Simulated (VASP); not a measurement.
Computed with PBE GGA, VASP's PBE PAW potentials (set 64) (plane waves; VASP).

The input files of a VASP run:

### INCAR
```
ALGO  =  Normal
EDIFF  =  1E-6
ENCUT  =  500
GGA  =  PE
ICHARG  =  11
ISMEAR  =  0
ISPIN  =  2
LASPH  =  .True.
LCHARG  =  .False.
LMAXMIX  =  4
LORBIT  =  10
LREAL  =  .False.
LWAVE  =  .False.
MAGMOM  =  1.1 1.1 -0.1 -0.1 -0.1 -0.1
NELM  =  100
PREC  =  Accurate
SIGMA  =  0.05
SYSTEM  =  VO2
```

**KPOINTS**
```
k-points along high-symmetry lines
10
Line-mode
Reciprocal
  0.000000   0.000000   0.000000 ! GAMMA
  0.000000   0.500000   0.000000 ! X

  0.000000   0.500000   0.000000 ! X
  0.500000   0.500000   0.000000 ! M

  0.500000   0.500000   0.000000 ! M
  0.000000   0.000000   0.000000 ! GAMMA

  0.000000   0.000000   0.000000 ! GAMMA
  0.000000   0.000000   0.500000 ! Z

  0.000000   0.000000   0.500000 ! Z
  0.000000   0.500000   0.500000 ! R

  0.000000   0.500000   0.500000 ! R
  0.500000   0.500000   0.500000 ! A

  0.500000   0.500000   0.500000 ! A
  0.000000   0.000000   0.500000 ! Z

  0.000000   0.500000   0.000000 ! X
  0.000000   0.500000   0.500000 ! R

  0.500000   0.500000   0.000000 ! M
  0.500000   0.500000   0.500000 ! A
```

### POSCAR
```
VO2
1.0
  4.5865367230   0.0000000000   0.0000000000
  0.0000000000   4.5865367230   0.0000000000
  0.0000000000   0.0000000000   2.8443608657
V O
2 4
Cartesian
  0.0000000000   0.0000000000   0.0000000000
  2.2932683615   2.2932683615   1.4221804329
  1.3760514529   1.3760514529   0.0000000000
  3.6693198144   0.9172169086   1.4221804329
  0.9172169086   3.6693198144   1.4221804329
  3.2104852701   3.2104852701   0.0000000000
```

POTCAR, in this order: V_sv O (PBE.64 set). Program: vasp_std. Read from the step before: CHGCAR.

Output

File OSZICAR:
```
       N       E                     dE             d eps       ncg     rms          rms(c)
DAV:   1     0.577274207985E+03    0.57727E+03   -0.28524E+04 11288   0.173E+03
DAV:   2    -0.242326152219E+01   -0.57970E+03   -0.55498E+03 12347   0.517E+02
DAV:   3    -0.505542890390E+02   -0.48131E+02   -0.45328E+02 15663   0.140E+02
DAV:   4    -0.517206888438E+02   -0.11664E+01   -0.11498E+01 12318   0.213E+01
DAV:   5    -0.517400102419E+02   -0.19321E-01   -0.19313E-01 12657   0.273E+00
DAV:   6    -0.517404901951E+02   -0.47995E-03   -0.47994E-03 12784   0.389E-01
DAV:   7    -0.517405022536E+02   -0.12059E-04   -0.12059E-04 13119   0.613E-02
DAV:   8    -0.517405027131E+02   -0.45947E-06   -0.45945E-06 10770   0.104E-02
   1 F= -.51740503E+02 E0= -.51739108E+02  d E =-.278936E-02  mag=     2.0001
```

OUTCAR:
```



 magnetization (x)

# of ion       s       p       d       tot
------------------------------------------
    1        0.015   0.012   1.035   1.062
    2        0.015   0.012   1.035   1.062
    3       -0.002  -0.058   0.000  -0.060
    4       -0.002  -0.058   0.000  -0.060
    5       -0.002  -0.058   0.000  -0.060
    6       -0.002  -0.058   0.000  -0.060
--------------------------------------------------
tot          0.022  -0.206   2.069   1.885
```
(Selected blocks of OUTCAR.)

File OUTCAR:
```
 val. band max:        5.9996626238   @ k =   0.0000   0.2222   0.0000

 cond. band min:       6.0150776401   @ k =   0.0000   0.5000   0.1667



 spin component 1

 k-point     1 :       0.0000    0.0000    0.0000
  band No.  band energies     occupation
      1     -59.9590      1.00000
      2     -59.9505      1.00000
      3     -33.7837      1.00000
      4     -33.7837      1.00000
      5     -33.7092      1.00000
      6     -33.7029      1.00000
      7     -33.7029      1.00000
      8     -33.6916      1.00000
      9     -13.8139      1.00000
     10     -12.3878      1.00000
     11     -11.9172      1.00000
     12     -11.9172      1.00000
     13      -1.5607      1.00000
     14      -0.9446      1.00000
     15      -0.5304      1.00000
     16       0.8199      1.00000
     17       0.8199      1.00000
     18       1.7760      1.00000
     19       1.7760      1.00000
     20       2.7605      1.00000
     21       4.1070      1.00000
     22       4.2391      1.00000
     23       4.2391      1.00000
     24       4.6429      1.00000
     25       5.1179      1.00000
     26       5.3579      1.00000
     27       5.7851      1.00000
     28       5.7851      1.00000
     29       5.9112      0.99628
     30       7.8980      0.00000
     31       8.0164      0.00000

 k-point     2 :       0.0000    0.0556    0.0000
  band No.  band energies     occupation
      1     -59.9589      1.00000
      2     -59.9505      1.00000
      3     -33.7832      1.00000
      4     -33.7831      1.00000
      5     -33.7090      1.00000
      6     -33.7035      1.00000
      7     -33.7035      1.00000
      8     -33.6918      1.00000
      9     -13.8031      1.00000
     10     -12.3918      1.00000
     11     -11.9273      1.00000
     12     -11.9197      1.00000
     13      -1.5387      1.00000
     14      -0.9333      1.00000
     15      -0.5103      1.00000
     16       0.8216      1.00000
...
```

The density is held fixed in this step, so its total energy and stress have no physical meaning.

The structure was generated: VO2 was put into the rutile type (P4_2/mnm), which need not be its known phase. It was relaxed first.
